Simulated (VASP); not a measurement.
OSZICAR of a VASP run on EuSe (space group Fm-3m):

**OSZICAR**
```
       N       E                     dE             d eps       ncg     rms          rms(c)
DAV:   1     0.590110933480E+02    0.59011E+02   -0.49387E+03  1636   0.861E+02
DAV:   2    -0.557218438083E+01   -0.64583E+02   -0.60818E+02  2379   0.259E+02
DAV:   3    -0.105297421430E+02   -0.49576E+01   -0.49059E+01  2537   0.564E+01
DAV:   4    -0.105939972269E+02   -0.64255E-01   -0.64130E-01  2464   0.526E+00
DAV:   5    -0.105949361095E+02   -0.93888E-03   -0.93864E-03  2415   0.584E-01    0.126E+01
DAV:   6    -0.104433224727E+02    0.15161E+00   -0.39694E-01  2482   0.354E+00    0.824E+00
DAV:   7    -0.104492082706E+02   -0.58858E-02   -0.15982E-01  2628   0.251E+00    0.149E+00
DAV:   8    -0.104457498996E+02    0.34584E-02   -0.25087E-02  2468   0.103E+00    0.196E-01
DAV:   9    -0.104459117868E+02   -0.16189E-03   -0.59203E-04  2018   0.208E-01    0.100E-01
DAV:  10    -0.104459723099E+02   -0.60523E-04   -0.52415E-05  2518   0.606E-02    0.334E-02
DAV:  11    -0.104460036282E+02   -0.31318E-04   -0.31765E-05  2418   0.526E-02    0.128E-02
DAV:  12    -0.104460047635E+02   -0.11353E-05   -0.29452E-06  1855   0.133E-02    0.371E-03
DAV:  13    -0.104460048853E+02   -0.12181E-06   -0.24915E-07  1187   0.443E-03
   1 F= -.10446005E+02 E0= -.10446018E+02  d E =-.104460E+02  mag=    -0.0000
       N       E                     dE             d eps       ncg     rms          rms(c)
DAV:   1    -0.107664441348E+02   -0.32044E+00   -0.59110E+00  2125   0.238E+01    0.371E+00
DAV:   2    -0.105448724936E+02    0.22157E+00   -0.30154E-01  2381   0.362E+00    0.167E+00
DAV:   3    -0.104799122866E+02    0.64960E-01   -0.14719E-01  2333   0.308E+00    0.709E-01
DAV:   4    -0.104764239813E+02    0.34883E-02   -0.88979E-03  2496   0.121E+00    0.355E-01
DAV:   5    -0.104764278592E+02   -0.38779E-05   -0.16732E-03  2054   0.335E-01    0.118E-01
DAV:   6    -0.104763850459E+02    0.42813E-04   -0.12881E-04  2453   0.871E-02    0.302E-02
DAV:   7    -0.104763839905E+02    0.10554E-05   -0.13333E-05  1983   0.221E-02    0.488E-03
DAV:   8    -0.104763838708E+02    0.11962E-06   -0.48429E-07  1172   0.877E-03
   2 F= -.10476384E+02 E0= -.10476394E+02  d E =-.303790E-01  mag=     0.0000
       N       E                     dE             d eps       ncg     rms          rms(c)
DAV:   1    -0.104909138044E+02   -0.14530E-01   -0.24723E-01  2216   0.484E+00    0.755E-01
DAV:   2    -0.104816754338E+02    0.92384E-02   -0.12530E-02  2341   0.731E-01    0.358E-01
DAV:   3    -0.104789400015E+02    0.27354E-02   -0.62674E-03  2351   0.633E-01    0.137E-01
DAV:   4    -0.104787949286E+02    0.14507E-03   -0.35134E-04  2502   0.234E-01    0.736E-02
DAV:   5    -0.104787921768E+02    0.27518E-05   -0.61607E-05  2047   0.701E-02    0.253E-02
DAV:   6    -0.104787896300E+02    0.25469E-05   -0.44902E-06  1885   0.167E-02    0.719E-03
DAV:   7    -0.104787892715E+02    0.35852E-06   -0.84335E-07   980   0.619E-03
   3 F= -.10478789E+02 E0= -.10478800E+02  d E =-.327844E-01  mag=     0.0000
```

Q: Which electronic solver shows in the log?

A: It is blocked Davidson (ALGO = Normal, or the opening steps of other solvers). The INCAR had ALGO = Normal.

Q: How was spin treated?

A: Collinear spin (ISPIN = 2): the summary line carries one mag value, 0.00 μB in the cell.

Q: Can the final energy be trusted as converged?

A: Self-consistency was reached. It stopped with EDIFF = 1E-6, NELM = 100, NSW = 60 and EDIFFG = -0.01 after 3 ionic steps (PBEsol GGA, plane waves, VASP's PBE PAW potentials (set 64)). The 4f electrons are frozen in the core of the lanthanide potential, so 4f levels, which can set the real gap, and their magnetism are missing. Energy and stress use the plane-wave basis of the starting cell. The run has a spin-polarised start.

The structure comes from a computed database's EuSe entry (Fm-3m); how it stands against other phases isn't given here. This run relaxes it. Symmetry was kept, so distortions that lower it aren't found.
